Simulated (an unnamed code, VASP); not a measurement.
# InGaSbAs in two plane-wave programs

One calculation is typed for both programs; each brings its own data sets. How far apart do they land? The cell is generated by rule, not measured, and may not be a known phase. The cell is taken from a series of runs on this material, whose earlier steps may have relaxed, scaled, displaced or heated it; both programs get it as it stands.

Program: the unnamed code. Level of theory: plane waves, with VASP 6.6.1 beside it; PBEsol. Results are calculated unless marked as measured.

The structure was built from a prototype and need not be the compound's stable phase.

## Step 1: Set-up

Symmetry: Pmm2, No. 25, orthorhombic system. Conventional cell: a = 4.303 Å, b = 4.326 Å, c = 12.201 Å, α = 90.00°, β = 90.00°, γ = 90.00°. In has 2 As at 2.64 Å and 2 Sb at 2.78 Å nearest. In has 4 As at 2.64 Å nearest. Nearest to As lie 4 In at 2.64 Å. As has 2 Ga at 2.52 Å and 2 In at 2.64 Å nearest. Nearest to Ga lie 2 As at 2.52 Å and 2 Sb at 2.64 Å. Ga has 4 Sb at 2.64 Å nearest. It derives from InAs. Farther neighbours are not listed.

Coordinates:

```cif
data_structure
_symmetry_space_group_name_H-M 'P 1'
_symmetry_Int_Tables_number 1
_cell_length_a 4.3259
_cell_length_b 4.3034
_cell_length_c 12.2008
_cell_angle_alpha 90.000
_cell_angle_beta 90.000
_cell_angle_gamma 90.000
_cell_volume 227.13
loop_
_atom_site_label
_atom_site_type_symbol
_atom_site_fract_x
_atom_site_fract_y
_atom_site_fract_z
_atom_site_occupancy
In1 In 0.00000 0.00000 0.06978 1
In2 In 0.50000 0.50000 0.31866 1
As3 As 0.50000 0.00000 0.19335 1
As4 As 0.00000 0.50000 0.44338 1
Ga5 Ga 0.00000 0.00000 0.55146 1
Ga6 Ga 0.50000 0.50000 0.80179 1
Sb7 Sb 0.50000 0.00000 0.67601 1
Sb8 Sb 0.00000 0.50000 0.92533 1
```

## Step 2: unnamed code: single point, PBEsol, pair 1

The unnamed code runs on its default PAW (the set named soft_2) files.

A single point takes one fixed geometry, so differences don't come from the geometry; what else differs is listed under the comparison.

input.yaml

```yaml
crystal:
  lattice:
    - [4.3259193313, 0.0, 0.0]
    - [0.0, 4.3033681259, 0.0]
    - [0.0, 0.0, 12.2008234205]
  atoms:
    - { symbol: In, position: [0.0, 0.0, 0.0697794499] }
    - { symbol: As, position: [0.5, 0.0, 0.1933539563] }
    - { symbol: In, position: [0.5, 0.5, 0.3186567334] }
    - { symbol: As, position: [0.0, 0.5, 0.4433790413] }
    - { symbol: Ga, position: [0.0, 0.0, 0.5514563323] }
    - { symbol: Sb, position: [0.5, 0.0, 0.6760128866] }
    - { symbol: Ga, position: [0.5, 0.5, 0.8017937515] }
    - { symbol: Sb, position: [0.0, 0.5, 0.9253285199] }
kpoints:
  mp_grid: { grid: [6, 6, 2] }
  band_path:
    path:
      - [[0.0, 0.0, 0.0], [0.5, 0.0, 0.0], [0.5, 0.5, 0.0], [0.0, 0.5, 0.0], [0.0, 0.0, 0.0], [0.0, 0.0, 0.5], [0.5, 0.0, 0.5], [0.5, 0.5, 0.5], [0.0, 0.5, 0.5], [0.0, 0.0, 0.5]]
      - [[0.5, 0.0, 0.0], [0.5, 0.0, 0.5]]
      - [[0.0, 0.5, 0.0], [0.0, 0.5, 0.5]]
      - [[0.5, 0.5, 0.0], [0.5, 0.5, 0.5]]
    npoints: 10
hamiltonian:
  xc: pbesol
scf:
  occupations: { method: fermi_dirac, width: 0.02 }
  n_extra_bands: 6
output:
  eigenvalues: true
  write_density: true
  write_potential: true
  elf: true
  volumetric_format: npy
```

Run with:

```console
dft run input.yaml --threads 3 --pin off --max-ram 92160MiB --backend cuda --devices 1 --max-vram 13GiB --events-out ev --progress --plain --runs-dir out
```

Numbers of over 12 decimals in the logs are rounded to 6 here.

Log:

```text
scf.n_extra_bands = 6 over 56 filled bands (N_el = 112.0): the run solves 62 bands
GPUs: using 1 of 1 available (devices: 1).
Engine: dft, x86_64-unknown-linux-gnu
Pseudopotentials: kind: paw
Pseudopotential: In, paw, valence charge 13, recommended cutoff 420 eV (normal), In.paw
Pseudopotential: As, paw, valence charge 15, recommended cutoff 420 eV (normal), As.paw
Pseudopotential: Ga, paw, valence charge 13, recommended cutoff 420 eV (normal), Ga.paw
Pseudopotential: Sb, paw, valence charge 15, recommended cutoff 420 eV (normal), Sb.paw
Functional definition: PBEsol
  exchange = pbesol_x
  correlation = pbesol_c
device memory: the entry about to start is reckoned to put 5.0 GiB on a device that reports 48.8 GiB free (of which the cap on the GPU budget leaves the run 13.0 GiB)
GPU FFT provider: cuFFT
GPU libraries: cuBLAS 13.8.2, cuFFT 12.4.0, cuSOLVER 12.3.4
Crystal: 8 atoms, lattice volume = 227.131 Å³
Basis set: ecut = 420 eV, 4401 PW (Γ)
Bands: 62, of which v1, the nominal top of the filled ones, is band 56 counted from 1 (55 counted from 0)
Symmetry: 4 space group operations
Space group: Pmm2 (ITA 25), of the structure as read, at distance tolerance 6.1e-5 Å
k-points: 32 of 72
Non-local potential: In, projectors of the file, l = 0: 2, l = 1: 2, l = 2: 2, l = 3: 2
Non-local potential: As, projectors of the file, l = 0: 2, l = 1: 2, l = 2: 3, l = 3: 1
Non-local potential: Ga, projectors of the file, l = 0: 2, l = 1: 2, l = 2: 3, l = 3: 1
Non-local potential: Sb, projectors of the file, l = 0: 2, l = 1: 2, l = 2: 2, l = 3: 2
PAW form: soft (Blöchl's): semilocal exchange-correlation on the pseudo side does not see the compensation charge
PAW frozen core: In, regenerated for the run's functional, and the local potential with it (the file was generated under x = pbe(κ = 0.804, μ = 0.219515), c = pbe(β = 0.066725))
PAW frozen core: As, regenerated for the run's functional, and the local potential with it (the file was generated under x = pbe(κ = 0.804, μ = 0.219515), c = pbe(β = 0.066725))
PAW frozen core: Ga, regenerated for the run's functional, and the local potential with it (the file was generated under x = pbe(κ = 0.804, μ = 0.219515), c = pbe(β = 0.066725))
PAW frozen core: Sb, regenerated for the run's functional, and the local potential with it (the file was generated under x = pbe(κ = 0.804, μ = 0.219515), c = pbe(β = 0.066725))
PAW one-centre angular grid: In, 590 points (default); XC on 64 Gauss nodes
PAW one-centre angular grid: As, 590 points (default); XC on 64 Gauss nodes
PAW one-centre angular grid: Ga, 590 points (default); XC on 64 Gauss nodes
PAW one-centre angular grid: Sb, 590 points (default); XC on 64 Gauss nodes
Initial density: superposition of atomic densities (neutral atoms: chi_scale 0, normalization atom), corrected by the library's trained network
Initial wavefunctions: pseudopotential atomic-orbital guess
GPU buffer pool allocated for 81000 grid points (all kernels)
GPU transforms: local potential and band sums: pruned to the plane-wave sphere, on 30×30×81
Functional: x = pbesol(κ = 0.804, μ = 0.123457), c = pbesol(β = 0.046)
SCF iter   1: F=—  HF=-40980.613258 eV  |F-HF|=—  |Δ(HF+E_count)|=         —  Δρ=3.65e-3  dr2=4.76e-2  ethr=1.77e-3  ⟨swp⟩=6.3  Hψ=7746  notcnv=0
preconditioner: auto → LDOS  [insulator: Δε(μ)=0.089 eV  Ē_g=12.664 eV  σ=0.020 eV  W_gap=0.80  n_scr=56 (ndim 8)  ℏωp=20.9 eV  f_vac=0.098  D(μ)=0.34/eV (n_scr^D=2)  ε∞_Penn≈3.7  β→1.0]
SCF iter   2: F=—  HF=-40980.606748 eV  |F-HF|=—  |Δ(HF+E_count)|=   6.51e-3  Δρ=2.72e-3  dr2=3.47e-2  ethr=4.25e-5  ⟨swp⟩=3.1  Hψ=4477  notcnv=0  defer=50
SCF iter   3: F=—  HF=-40980.594062 eV  |F-HF|=—  |Δ(HF+E_count)|=   1.27e-2  Δρ=4.24e-4  dr2=1.36e-3  ethr=3.10e-5  ⟨swp⟩=3.0  Hψ=3999  notcnv=0  defer=50
SCF iter   4: F=—  HF=-40980.593849 eV  |F-HF|=—  |Δ(HF+E_count)|=   2.13e-4  Δρ=1.64e-4  dr2=2.45e-4  ethr=1.21e-6  ⟨swp⟩=2.0  Hψ=3790  notcnv=0  defer=50
SCF iter   5: F=—  HF=-40980.593416 eV  |F-HF|=—  |Δ(HF+E_count)|=   4.33e-4  Δρ=4.98e-5  dr2=9.72e-6  ethr=2.19e-7  ⟨swp⟩=2.0  Hψ=2566  notcnv=0  defer=50
SCF iter   6: F=—  HF=-40980.594239 eV  |F-HF|=—  |Δ(HF+E_count)|=   8.23e-4  Δρ=1.25e-5  dr2=3.75e-7  ethr=8.68e-9  ⟨swp⟩=2.0  Hψ=3763  notcnv=0  defer=50
SCF iter   7: F=-40980.594239 eV  HF=-40980.594239 eV  |F-HF|=1.31e-8  |Δ(HF+E_count)|=   1.47e-7  Δρ=3.82e-6  dr2=5.66e-8  ethr=8.93e-11  ⟨swp⟩=7.8  Hψ=7057  notcnv=0
SCF 1 converged in 7 iterations: F = -40980.594239 eV  dr2 = 5.66e-8
  greatest PAW one-centre occupation: 0.999 electrons in one spin orbital (limit 2), on the As atom at site 3 (counted from 0), in its partial waves of l = 2
device memory: the entry about to start is reckoned to put 4.4 GiB on a device that reports 48.8 GiB free (of which the cap on the GPU budget leaves the run 13.0 GiB)
NSCF: frozen V_eff on 124 k-points
SCF converged after 7 iterations
Free energy (F): -40980.594239 eV
Harris-Foulkes:  -40980.594239 eV  (|F-HF|=1.31e-8)
Internal energy: -40980.593704 eV  (E = F + TS)
E sigma→0 (E₀):  -40980.593971 eV
Entropy (-TS):   -0.000535 eV (-0.067 meV/atom)
Fermi energy:    7.673109 eV
--- Per-component energies (eV) ---
  E_band       = -1172.868180
  E_kinetic    = 1340.475780
  E_local      = -14525.277605  (includes V_loc(G=0)·N_el)
  E_nonlocal   = 981.105398
  E_hartree    = 6827.985117
  E_xc         = -995.221595
  E_vxc        = -666.400238  (∫ρ·V_xc dr)
  E_paw        = -24654.853272  (= ΣΔE_a)
  E_vpaw       = -1958.741046  (= ΣTr[D̂ρ^β])
  E_aug_tail   = -0.000156  (compensation charges beyond the density's cutoff)
  E_ewald      = -9959.601701
  E_core_change = 4.794332  (= ΣΔE_core)
  E_smearing   = -0.000535  (= −TS)
  E_closure    = -0.000000  (closes the sum)
  Σ components = -40980.594239   (vs F -40980.594239, Δ=0.00e0)
--- Band table (eV; the first three rows and the last of 32) ---
  k-point 0: bands = [... 52 lower, 6.0415, 7.1999, 7.4911, 7.5299, 7.7077, 8.6841, 8.7082, 9.3459, ... 2 higher]
  k-point 1: bands = [... 52 lower, 6.6028, 6.6887, 7.1184, 7.4024, 8.5181, 8.5939, 9.1180, 9.2891, ... 2 higher]
  k-point 2: bands = [... 52 lower, 6.0572, 6.0754, 6.9140, 7.4155, 8.6777, 8.9292, 9.4668, 9.6610, ... 2 higher]
  k-point 31: bands = [... 52 lower, 4.7872, 4.8096, 4.8438, 4.8849, 9.5681, 9.6241, 9.7107, 9.7329, ... 2 higher]
```

The job ended after 18 s (1 × NVIDIA H100 80GB HBM3 (shared by up to 6 runs) with 3 threads of AMD EPYC 7R13 (Zen 3), shared host; peak memory 1.2 GiB).

## Step 3: VASP: single point, PBEsol, pair 1

The same cell, functional, mesh and smearing now go to VASP, with its own data sets.

Lines of VASP's logs that name or quote its potential files are left out.

INCAR

```
SYSTEM = InGaSbAs
PREC = Accurate
ENCUT = 400
EDIFF = 1E-06
NELM = 120
ISMEAR = -1
SIGMA = 0.02
LREAL = .FALSE.
ALGO = Normal
GGA = PS
NBANDS = 44
LORBIT = 11
LWAVE = .FALSE.
LCHARG = .FALSE.
ISIF = 2
LASPH = .TRUE.
GGA_COMPAT = .FALSE.
KPAR = 2
```

POSCAR

```
InGaSbAs
1.0
    4.3259193313      0.0000000000      0.0000000000
    0.0000000000      4.3033681259      0.0000000000
    0.0000000000      0.0000000000     12.2008234205
In As Ga Sb
2 2 2 2
Direct
    0.0000000000      0.0000000000      0.0697794499
    0.5000000000      0.5000000000      0.3186567334
    0.5000000000      0.0000000000      0.1933539563
    0.0000000000      0.5000000000      0.4433790413
    0.0000000000      0.0000000000      0.5514563323
    0.5000000000      0.5000000000      0.8017937515
    0.5000000000      0.0000000000      0.6760128866
    0.0000000000      0.5000000000      0.9253285199
```

KPOINTS

```
Automatic mesh
0
Gamma
6 6 2
0 0 0
```

Potentials, in the order of the species: In_d, As, Ga_d and Sb (PBE family, release 64).

Run with:

```console
mpirun -np 2 vasp_std
```

Log:

```text
[banner, memory and clock lines left out]
running    2 mpi-ranks, on    1 nodes
 distrk:  each k-point on    1 cores,    2 groups
 distr:  one band on    1 cores,    1 groups

 POSCAR found type information on POSCAR InAsGaSb
 POSCAR found :  4 types and       8 ions
|                                                                             |
|               ----> ADVICE to this user running VASP <----                  |
|                                                                             |
|     You enforced a specific xc type in the INCAR file but a different       |
|     [... a line on the potential file left out ...]
|     I HOPE YOU KNOW WHAT YOU ARE DOING!                                     |
|                                                                             |

 LDA part: xc-table for (Slater+PW92), standard interpolation
 POSCAR, INCAR and KPOINTS ok, starting setup
 FFT: planning ... GRIDC
 FFT: planning ... GRID_SOFT
 FFT: planning ... GRID
 WAVECAR not read
 entering main loop
       N       E                     dE             d eps       ncg     rms          rms(c)
DAV:   1     0.591582890534E+03    0.59158E+03   -0.27374E+04  2820   0.167E+03
DAV:   2     0.528720079057E+02   -0.53871E+03   -0.52651E+03  3016   0.448E+02
DAV:   3    -0.289569868674E+02   -0.81829E+02   -0.79623E+02  3276   0.175E+02
DAV:   4    -0.337462056769E+02   -0.47892E+01   -0.47585E+01  3464   0.418E+01
DAV:   5    -0.339068827645E+02   -0.16068E+00   -0.16048E+00  3968   0.819E+00    0.795E+00
DAV:   6    -0.332572732231E+02    0.64961E+00   -0.12286E+00  3760   0.118E+01    0.429E+00
DAV:   7    -0.331638899520E+02    0.93383E-01   -0.66915E-01  3988   0.435E+00    0.104E+00
DAV:   8    -0.331556246814E+02    0.82653E-02   -0.91208E-02  3692   0.272E+00    0.564E-01
DAV:   9    -0.331567659380E+02   -0.11413E-02   -0.10339E-02  3452   0.554E-01    0.402E-01
DAV:  10    -0.331569546383E+02   -0.18870E-03   -0.17560E-03  3960   0.345E-01    0.189E-01
DAV:  11    -0.331571701907E+02   -0.21555E-03   -0.73369E-04  3452   0.187E-01    0.396E-02
DAV:  12    -0.331571596997E+02    0.10491E-04   -0.67396E-05  3792   0.605E-02    0.307E-02
DAV:  13    -0.331571626429E+02   -0.29432E-05   -0.35107E-05  3420   0.343E-02    0.676E-03
DAV:  14    -0.331571635592E+02   -0.91630E-06   -0.39595E-06  2804   0.191E-02
   1 F= -.33157164E+02 E0= -.33156897E+02  d E =-.532430E-03
```

Hardware: 2 MPI ranks of Intel Xeon Platinum 8488C (Sapphire Rapids), shared host.

Parts of OUTCAR (step 3):

```text
ion  position               nearest neighbor table
   1  0.000  0.000  0.070-   3 2.64   3 2.64   8 2.78   8 2.78
   2  0.500  0.500  0.319-   3 2.64   3 2.64   4 2.64   4 2.64
   3  0.500  0.000  0.193-   1 2.64   1 2.64   2 2.64   2 2.64
   4  0.000  0.500  0.443-   5 2.52   5 2.52   2 2.64   2 2.64
   5  0.000  0.000  0.551-   4 2.52   4 2.52   7 2.64   7 2.64
   6  0.500  0.500  0.802-   8 2.64   8 2.64   7 2.64   7 2.64
   7  0.500  0.000  0.676-   6 2.64   6 2.64   5 2.64   5 2.64
   8  0.000  0.500  0.925-   6 2.64   6 2.64   1 2.78   1 2.78

  LATTYP: Found a simple orthorhombic cell.
 ALAT       =     4.3033681259
 B/A-ratio  =     1.0052403617
 C/A-ratio  =     2.8351800412

 Subroutine GETGRP returns: Found  4 space group operations
 (whereof  4 operations were pure point group operations)

The static configuration has the point symmetry C_2v.

 Found     32 irreducible k-points:

   k-points           NKPTS =     32   k-points in BZ     NKDIM =     32   number of bands    NBANDS=     44

   dimension x,y,z NGX =    28 NGY =   28 NGZ =   80
   dimension x,y,z NGXF=    56 NGYF=   56 NGZF=  160

   ENCUT  =  400.0 eV  29.40 Ry    5.42 a.u.   7.05  7.02 19.90*2*pi/ulx,y,z

   NELECT =      72.0000    total number of electrons

 k-points in reciprocal lattice and weights: Automatic mesh
   0.00000000  0.00000000  0.00000000       0.014
   0.16666667  0.00000000  0.00000000       0.028
   0.33333333  0.00000000  0.00000000       0.028
   0.50000000  0.00000000  0.00000000       0.014
   0.00000000  0.16666667  0.00000000       0.028
   0.16666667  0.16666667  0.00000000       0.056
   0.33333333  0.16666667  0.00000000       0.056
   0.50000000  0.16666667  0.00000000       0.028
   0.00000000  0.33333333  0.00000000       0.028
[...]
0.33333333  0.50000000  0.50000000       0.028
   0.50000000  0.50000000  0.50000000       0.014

 average (electrostatic) potential at core
       1 -96.4873       2 -96.4980       3 -49.6178       4 -49.6980       5 -65.7106
       6 -65.6387       7 -87.5361       8 -87.4529

 E-fermi :   4.6219

 k-point     1 :       0.0000    0.0000    0.0000
  band No.  band energies     occupation
    ...
     32       2.9114      2.00000
     33       2.9836      2.00000
     34       4.1538      2.00000
     35       4.4393      1.99978
     36       4.4782      1.99849
     37       4.6567      0.29867
     38       5.6222      0.00000
     39       5.6476      0.00000
     40       6.2840      0.00000
     41       6.2928      0.00000
    ...

 k-point     2 :       0.1667    0.0000    0.0000
  band No.  band energies     occupation
    ...
     32       2.8257      2.00000
     33       3.0059      2.00000
     34       3.0937      2.00000
     35       3.8359      2.00000
     36       4.5715      1.85150
     37       5.4623      0.00000
     38       5.8818      0.00000
     39       6.4865      0.00000
     40       6.8504      0.00000
     41       7.1384      0.00000
    ...

 k-point     3 :       0.3333    0.0000    0.0000
  band No.  band energies     occupation
    ...
     32       3.0309      2.00000
     33       3.0460      2.00000
     34       3.1976      2.00000
     35       3.3465      2.00000
     36       4.3068      2.00000
     37       5.3453      0.00000
     38       5.7509      0.00000
     39       6.4060      0.00000
     40       6.7104      0.00000
     41       8.0518      0.00000
    ...

  Total        0.0100202     -0.0425301     -0.0219704      0.0000000      0.0000000      0.0000000
  in kB        0.0706824     -0.3000069     -0.1549790      0.0000000      0.0000000      0.0000000
  external PRESSURE =      -0.1281011 kB  Pullay stress =       0.0000000 kB

  energy-cutoff  :      400.00
  volume of cell :      227.13
      direct lattice vectors                 reciprocal lattice vectors
     4.325919331  0.000000000  0.000000000     0.231164736  0.000000000  0.000000000
     0.000000000  4.303368126  0.000000000     0.000000000  0.232376123  0.000000000
     0.000000000  0.000000000 12.200823421     0.000000000  0.000000000  0.081961681

 POSITION                                       TOTAL-FORCE (eV/Angst)
 -----------------------------------------------------------------------------------
      0.00000      0.00000      0.85137         0.000000      0.000000     -0.011506
      2.16296      2.15168      3.88787         0.000000      0.000000     -0.004240
      2.16296      0.00000      2.35908         0.000000      0.000000      0.007036
      0.00000      2.15168      5.40959         0.000000      0.000000      0.005491
      0.00000      0.00000      6.72822         0.000000      0.000000     -0.003550
      2.16296      2.15168      9.78254         0.000000      0.000000     -0.009664
      2.16296      0.00000      8.24791         0.000000      0.000000      0.005363
      0.00000      2.15168     11.28977         0.000000      0.000000      0.011069
 -----------------------------------------------------------------------------------
    total drift:                                0.000000     -0.000000     -0.001109

  FREE ENERGIE OF THE ION-ELECTRON SYSTEM (eV)
  ---------------------------------------------------
  free  energy   TOTEN  =       -33.1571635592 eV

  energy  without entropy=      -33.1566311296  energy(sigma->0) =      -33.15689734

 total charge
# of ion       s       p       d       tot
------------------------------------------
    1        0.862   0.734   9.876  11.472
    2        0.852   0.716   9.885  11.452
    3        1.226   1.543   0.022   2.790
    4        1.226   1.529   0.024   2.779
    5        0.900   0.736   9.973  11.609
    6        0.908   0.770   9.964  11.643
    7        1.132   1.343   0.027   2.502
    8        1.133   1.352   0.024   2.509
--------------------------------------------------
tot          8.239   8.723  39.794  56.756

[... 3 further parts left out ...]
```

The run ends at a pressure of -0.01 GPa, with forces up to 0.012 eV/Å.

## Step 4: Side by side

Known differences besides the potentials themselves: the data sets hold 112 valence electrons in the unnamed code (on its default PAW (the set named soft_2) files) and 72 in VASP; the cutoff is 420 eV in the unnamed code and 400 eV in VASP; the unnamed code makes its cores anew for this functional, VASP keeps those of its PBE data sets. Total energies have different zeros and are not compared.

Both answers:

```
              quantity  unnamed  VASP  difference
gap on the k mesh (eV)   0.085  0.085       0.000
```

A gap on the mesh is an upper bound, since the band edges may lie between its points.

(Part 1 of 2 ends here.)

[Lines on the potential files, build, host, timing and source positions are cut from VASP's logs without a mark.]

[Logs are printed without paths, hosts, clocks, repeated set-up lines and the standing remarks that a program may print on its own settings, such as how far it seeks lower states.]

[Hosts, paths, dates, database ids (printed as entryN), source tags and the programs' standing remarks are cut or masked in the printed files.]

[VASP runs that did not converge can be left out without a line of their own.]
